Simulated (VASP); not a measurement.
All values below come from PBE GGA, VASP's PBE PAW potentials (set 64) (plane waves; VASP).

Input for VASP

**KPOINTS**
```
Automatic mesh
0
Gamma
6 6 6
0 0 0
```

### INCAR
```
! general
SYSTEM   =  TlCl
PREC     =  Accurate
ENCUT    =  480
LREAL    =  .FALSE.   ! projection in real space or not
LASPH    =  .TRUE.

! electronic loop
EDIFF    =  1E-7   ! SCF stop (eV)
NELM     =  100   ! most electronic steps
ALGO     =  Normal   ! blocked Davidson
LMAXMIX  =  4

! smearing
ISMEAR   =  0   ! Gaussian
SIGMA    =  0.05   ! width (eV)

! functional
GGA      =  PE   ! PBE

! ions
IBRION   =  2
NSW      =  40
ISIF     =  3
EDIFFG   =  -0.01   ! ionic stop
PSTRESS  =  10   ! kbar

! output
LWAVE    =  .FALSE.
LCHARG   =  .FALSE.
```

File POSCAR:
```
TlCl
1
    3.8932627683     0.0000000000     0.0000000000
    0.0000000000     3.8932627683     0.0000000000
    0.0000000000     0.0000000000     3.8932627683
Tl Cl
1 1
Direct
  0.0000000000   0.0000000000   0.0000000000
  0.5000000000   0.5000000000   0.5000000000
```

POTCAR, in this order: Tl_d Cl (PBE.64 set). Program: vasp_std.

The resulting files:

OSZICAR:
```
       N       E                     dE             d eps       ncg     rms          rms(c)
DAV:   1     0.880594801071E+02    0.88059E+02   -0.95154E+03   592   0.115E+03
DAV:   2    -0.292495651712E+01   -0.90984E+02   -0.88289E+02   674   0.242E+02
DAV:   3    -0.644084855570E+01   -0.35159E+01   -0.35031E+01   662   0.426E+01
DAV:   4    -0.646318086726E+01   -0.22332E-01   -0.22331E-01   674   0.413E+00
DAV:   5    -0.646352081471E+01   -0.33995E-03   -0.33995E-03   680   0.488E-01    0.304E+00
DAV:   6    -0.604762754136E+01    0.41589E+00   -0.82376E-01   632   0.523E+00    0.200E+00
DAV:   7    -0.601674715302E+01    0.30880E-01   -0.16702E-01   602   0.207E+00    0.124E+00
DAV:   8    -0.601564947681E+01    0.10977E-02   -0.24443E-02   602   0.119E+00    0.210E-01
DAV:   9    -0.601517993540E+01    0.46954E-03   -0.26312E-03   688   0.285E-01    0.110E-01
DAV:  10    -0.601542014383E+01   -0.24021E-03   -0.56288E-04   602   0.141E-01    0.341E-02
DAV:  11    -0.601541550179E+01    0.46420E-05   -0.23105E-05   674   0.370E-02    0.104E-02
DAV:  12    -0.601541596867E+01   -0.46688E-06   -0.34213E-06   612   0.143E-02    0.271E-03
DAV:  13    -0.601541622265E+01   -0.25398E-06   -0.74786E-07   584   0.477E-03    0.194E-03
DAV:  14    -0.601541610086E+01    0.12179E-06   -0.11924E-07   376   0.227E-03    0.227E-04
DAV:  15    -0.601541610622E+01   -0.53685E-08   -0.10826E-08   310   0.740E-04
   1 F= -.56470916E+01 E0= -.56470916E+01  d E =-.564709E+01
       N       E                     dE             d eps       ncg     rms          rms(c)
DAV:   1    -0.613789574217E+01   -0.12248E+00   -0.23957E+00   560   0.133E+01    0.209E+00
DAV:   2    -0.602673338743E+01    0.11116E+00   -0.24065E-01   560   0.387E+00    0.629E-01
DAV:   3    -0.601258574353E+01    0.14148E-01   -0.52757E-02   560   0.190E+00    0.457E-01
DAV:   4    -0.601222897657E+01    0.35677E-03   -0.16223E-03   646   0.323E-01    0.129E-01
DAV:   5    -0.601220829958E+01    0.20677E-04   -0.23978E-04   608   0.105E-01    0.359E-02
DAV:   6    -0.601221207778E+01   -0.37782E-05   -0.20000E-05   572   0.331E-02    0.971E-03
DAV:   7    -0.601221265360E+01   -0.57583E-06   -0.20572E-06   684   0.110E-02    0.434E-03
DAV:   8    -0.601221297257E+01   -0.31896E-06   -0.36369E-07   566   0.569E-03    0.784E-04
DAV:   9    -0.601221296047E+01    0.12099E-07   -0.72410E-09   280   0.726E-04
   2 F= -.56531549E+01 E0= -.56531549E+01  d E =-.606330E-02
       N       E                     dE             d eps       ncg     rms          rms(c)
DAV:   1    -0.603825123123E+01   -0.26038E-01   -0.56847E-01   560   0.652E+00    0.102E+00
DAV:   2    -0.601205511595E+01    0.26196E-01   -0.55612E-02   560   0.186E+00    0.309E-01
DAV:   3    -0.600864070909E+01    0.34144E-02   -0.12673E-02   560   0.932E-01    0.229E-01
DAV:   4    -0.600856905916E+01    0.71650E-04   -0.39787E-04   638   0.159E-01    0.586E-02
DAV:   5    -0.600856499053E+01    0.40686E-05   -0.67653E-05   608   0.560E-02    0.162E-02
DAV:   6    -0.600856606306E+01   -0.10725E-05   -0.55252E-06   572   0.178E-02    0.462E-03
DAV:   7    -0.600856629717E+01   -0.23410E-06   -0.51182E-07   610   0.575E-03    0.205E-03
DAV:   8    -0.600856639046E+01   -0.93299E-07   -0.91660E-08   328   0.301E-03
   3 F= -.56539440E+01 E0= -.56539440E+01  d E =-.685234E-02
```

OUTCAR:
```
------------------------ aborting loop because EDIFF is reached ----------------------------------------
  FORCE on cell =-STRESS in cart. coord.  units (eV):
  Direction    XX          YY          ZZ          XY          YZ          ZX
  --------------------------------------------------------------------------------------
  Total        0.3502665      0.3502665      0.3502665     -0.0000000     -0.0000000     -0.0000000
  in kB        9.8771681      9.8771681      9.8771681     -0.0000000     -0.0000000     -0.0000000
  external PRESSURE =      -0.1228319 kB  Pullay stress =      10.0000000 kB
  volume of cell :       56.82
      direct lattice vectors                 reciprocal lattice vectors
     3.844373590 -0.000000000  0.000000000     0.260120401 -0.000000000  0.000000000
     0.000000000  3.844373590  0.000000000     0.000000000  0.260120401  0.000000000
    -0.000000000  0.000000000  3.844373590    -0.000000000 -0.000000000  0.260120401
  FREE ENERGIE OF THE ION-ELECTRON SYSTEM (eV)
  ---------------------------------------------------
  free  energy   TOTEN  =        -6.0085663905 eV

  energy  without entropy=       -6.0085663905  energy(sigma->0) =       -6.00856639
  enthalpy is  TOTEN    =        -5.6539439838 eV   P V=        0.3546224066

 reached required accuracy - stopping structural energy minimisation
```
(Selected blocks of OUTCAR.)

**CONTCAR**
```
TlCl
   1.00000000000000
     3.8443735898338969   -0.0000000000000000    0.0000000000000000
     0.0000000000000000    3.8443735898338969    0.0000000000000000
    -0.0000000000000000    0.0000000000000000    3.8443735898338969
  Tl              Cl
     1     1
Direct
     0.0000000000000000    0.0000000000000000    0.0000000000000000
     0.5000000000000000    0.5000000000000000    0.5000000000000000
```

Energy and stress use the plane-wave basis of the starting cell.

The compound is TlCl in the CsCl type structure. This run relaxes it under an external pressure of 1 GPa. Symmetry was kept, so distortions that lower it aren't found.
